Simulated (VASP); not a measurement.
A convergence study with VASP on Ge (diamond): one setting is varied, all else stays as given below, so the limit is that of these other settings.

```
CELL_PARAMETERS angstrom
      0.00000     2.82900     2.82900
      2.82900     0.00000     2.82900
      2.82900     2.82900     0.00000
ATOMIC_POSITIONS crystal
  Ge 0.00000 0.00000 0.00000
  Ge 0.25000 0.25000 0.25000
```

These are LDA (Ceperley-Alder, Perdew-Zunger), VASP's LDA PAW potentials (set 64) (plane waves; VASP 6.6.1) values and carry that method's errors. The tightest run used: 550 eV cut-off, 17×17×17 Γ-centred mesh, tetrahedra with Blöchl corrections, potentials Ge_d.

```
setting     E (eV/atom)  pressure (GPa)  irreducible k-points
----------  -----------  --------------  --------------------
3×3×3 mesh      -4.7965            1.84                     4
4×4×4 mesh      -5.0589           -0.29                     8
5×5×5 mesh      -5.1408           -0.89                    10
6×6×6 mesh      -5.1708           -1.09                    16
7×7×7 mesh      -5.1831           -1.15                    20
```

Question: These are the cheaper rows. Estimate the results at 17×17×17 mesh, and how far the last row shown lies from them.

Answer: 
```csv
quantity,tightest run,last row shown is off by
E (eV/atom),-5.1948,0.0117
pressure (GPa),-1.17,0.02
```

The compound is Ge in the diamond structure. The cell was not relaxed at this level.
